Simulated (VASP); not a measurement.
All values below come from PBE GGA, VASP's PBE PAW potentials (set 64) (plane waves; VASP).

A VASP calculation is set up with these files.

**KPOINTS**
```
Automatic mesh
0
Gamma
10 10 10
0 0 0
```

**INCAR**
```
# general
SYSTEM  = HgS
PREC    = Accurate
ENCUT   = 400
LREAL   = F
LASPH   = T

# electronic loop
EDIFF   = 1E-6
NELM    = 100
ALGO    = Normal
LMAXMIX = 6

# smearing
ISMEAR  = 1
SIGMA   = 0.1

# functional
GGA     = PE

# ions
IBRION  = 2
NSW     = 60
ISIF    = 3
EDIFFG  = -0.01

# output
LWAVE   = F
LCHARG  = F
```

File POSCAR:
```
HgS
1
   -0.0000000000     2.9982364750     2.9982364750
    2.9982364750     0.0000000000     2.9982364750
    2.9982364750     2.9982364750     0.0000000000
Hg S
1 1
Direct
  0.0000000000   0.0000000000   0.0000000000
  0.2500000000   0.2500000000   0.2500000000
```

POTCAR, in this order: Hg S (PBE.64 set). Program: vasp_std.

Output

### OUTCAR
```
 ion  position               nearest neighbor table
   1  0.000  0.000  0.000-   2 2.60   2 2.60   2 2.60   2 2.60
   2  0.250  0.250  0.250-   1 2.60   1 2.60   1 2.60   1 2.60
  LATTYP: Found a face centered cubic cell.
 ALAT       =     5.9964729500
 Subroutine PRICEL returns:
 Original cell was already a primitive cell.
 Subroutine GETGRP returns: Found 24 space group operations
The static configuration has the point symmetry T_d .
The dynamic configuration has the point symmetry T_d .
 Subroutine INISYM returns: Found 24 space group operations
 Subroutine IBZKPT returns following result:
 Found     47 irreducible k-points:

 Following reciprocal coordinates:
            Coordinates               Weight
  0.000000  0.000000  0.000000      1.000000
  0.100000  0.000000  0.000000      8.000000
  0.200000  0.000000  0.000000      8.000000
  0.300000  0.000000  0.000000      8.000000
  0.400000  0.000000  0.000000      8.000000
  0.500000  0.000000  0.000000      4.000000
  0.100000  0.100000  0.000000      6.000000
  0.200000  0.100000  0.000000     24.000000
  0.300000  0.100000  0.000000     24.000000
...
```

OSZICAR:
```
       N       E                     dE             d eps       ncg     rms          rms(c)
DAV:   1     0.968108391613E+02    0.96811E+02   -0.77226E+03  1270   0.100E+03
DAV:   2    -0.879353561650E+00   -0.97690E+02   -0.92503E+02  1417   0.260E+02
DAV:   3    -0.497262984616E+01   -0.40933E+01   -0.40777E+01  1427   0.546E+01
DAV:   4    -0.500400542180E+01   -0.31376E-01   -0.31370E-01  1382   0.497E+00
DAV:   5    -0.500449041284E+01   -0.48499E-03   -0.48499E-03  1447   0.602E-01    0.929E+00
DAV:   6    -0.456256903029E+01    0.44192E+00   -0.94187E-01  1813   0.149E+01    0.721E+00
DAV:   7    -0.455751777359E+01    0.50513E-02   -0.17380E-01  1247   0.342E+00    0.346E+00
DAV:   8    -0.455572805985E+01    0.17897E-02   -0.18891E-02  1347   0.200E+00    0.270E-01
DAV:   9    -0.455533289543E+01    0.39516E-03   -0.30219E-03  1402   0.910E-01    0.880E-02
DAV:  10    -0.455536924044E+01   -0.36345E-04   -0.27729E-04  1282   0.203E-01    0.745E-02
DAV:  11    -0.455537443596E+01   -0.51955E-05   -0.21339E-05  1422   0.376E-02    0.770E-02
DAV:  12    -0.455537568025E+01   -0.12443E-05   -0.19960E-06  1090   0.969E-03    0.603E-02
DAV:  13    -0.455539790173E+01   -0.22221E-04   -0.26092E-05  1237   0.416E-02    0.478E-02
DAV:  14    -0.455539722096E+01    0.68076E-06   -0.15871E-07  1006   0.457E-03
   1 F= -.45553972E+01 E0= -.45554602E+01  d E =-.455540E+01
       N       E                     dE             d eps       ncg     rms          rms(c)
DAV:   1    -0.455580860538E+01   -0.41070E-03   -0.80736E-03  1272   0.115E+00    0.161E-01
DAV:   2    -0.455547092055E+01    0.33768E-03   -0.79116E-04  1307   0.434E-01    0.583E-02
DAV:   3    -0.455543209589E+01    0.38825E-04   -0.11649E-04  1292   0.121E-01    0.525E-02
DAV:   4    -0.455542697972E+01    0.51162E-05   -0.70129E-06  1282   0.287E-02    0.740E-03
DAV:   5    -0.455542585580E+01    0.11239E-05   -0.23899E-06  1032   0.244E-02    0.318E-03
DAV:   6    -0.455542574466E+01    0.11114E-06   -0.26666E-07   636   0.720E-03
   2 F= -.45554257E+01 E0= -.45554886E+01  d E =-.285237E-04
```

OUTCAR:
```
------------------------ aborting loop because EDIFF is reached ----------------------------------------
  FORCE on cell =-STRESS in cart. coord.  units (eV):
  Direction    XX          YY          ZZ          XY          YZ          ZX
  --------------------------------------------------------------------------------------
  Total        0.0061302      0.0061302      0.0061302     -0.0000000      0.0000000     -0.0000000
  in kB        0.1819225      0.1819225      0.1819225     -0.0000000      0.0000000     -0.0000000
  external PRESSURE =       0.1819225 kB  Pullay stress =       0.0000000 kB
  volume of cell :       53.99
      direct lattice vectors                 reciprocal lattice vectors
     0.000000000  2.999776984  2.999776984    -0.166679057  0.166679057  0.166679057
     2.999776984  0.000000000  2.999776984     0.166679057 -0.166679057  0.166679057
     2.999776984  2.999776984  0.000000000     0.166679057  0.166679057 -0.166679057
  FREE ENERGIE OF THE ION-ELECTRON SYSTEM (eV)
  ---------------------------------------------------
  free  energy   TOTEN  =        -4.5554257447 eV

  energy  without entropy=       -4.5556143262  energy(sigma->0) =       -4.55548861

 reached required accuracy - stopping structural energy minimisation
```
(Selected blocks of OUTCAR.)

### CONTCAR
```
HgS
   1.00000000000000
     0.0000000000000000    2.9997769837358126    2.9997769837358126
     2.9997769837358126    0.0000000000000000    2.9997769837358126
     2.9997769837358126    2.9997769837358126    0.0000000000000000
  Hg              S
     1     1
Direct
     1.0000000000000000    1.0000000000000000    1.0000000000000000
     0.2500000000000000    0.2500000000000000    0.2500000000000000
```

### OUTCAR
```
 val. band max:        1.3089246077   @ k =   0.1000   0.0000   0.0000

 cond. band min:       1.3948660604   @ k =   0.0000   0.0000   0.0000


 Fermi energy:         1.3944001598

 k-point     1 :       0.0000    0.0000    0.0000
  band No.  band energies     occupation
      1     -11.3453      2.00000
      2      -5.2603      2.00000
      3      -5.2603      2.00000
      4      -5.2603      2.00000
      5      -4.4952      2.00000
      6      -4.4952      2.00000
      7       0.8510      2.00000
      8       1.3949      0.99211
      9       1.3949      0.99211
     10       1.3949      0.99211
     11       7.5247      0.00000
     12       7.5247      0.00000
     13       7.5247      0.00000

 k-point     2 :       0.1000    0.0000    0.0000
  band No.  band energies     occupation
      1     -11.3033      2.00000
      2      -5.2420      2.00000
      3      -5.2394      2.00000
      4      -5.2394      2.00000
      5      -4.4968      2.00000
      6      -4.4968      2.00000
      7       0.1486      2.00000
      8       1.3089      2.00552
      9       1.3089      2.00552
     10       1.9658     -0.00000
     11       7.2260      0.00000
     12       7.6494      0.00000
     13       7.6494      0.00000

 k-point     3 :       0.2000    0.0000    0.0000
  band No.  band energies     occupation
      1     -11.1916      2.00000
      2      -5.1875      2.00000
      3      -5.1875      2.00000
      4      -5.1617      2.00000
      5      -4.4952      2.00000
      6      -4.4952      2.00000
      7      -0.8728      2.00000
      8       1.0915      2.00016
      9       1.0915      2.00016
     10       2.5498     -0.00000
     11       6.9649      0.00000
     12       7.9265      0.00000
     13       7.9265      0.00000

 k-point     4 :       0.3000    0.0000    0.0000
  band No.  band energies     occupation
      1     -11.0499      2.00000
      2      -5.1313      2.00000
      3      -5.1313      2.00000
...
```

Unless said otherwise, spin-orbit coupling is left out, though it shifts the bands of the heavy elements here.

The compound is HgS in the zinc blende structure, metacinnabar; cinnabar is the stable form. This run relaxes it. Symmetry was kept, so distortions that lower it aren't found. The start is the result of an earlier pass.
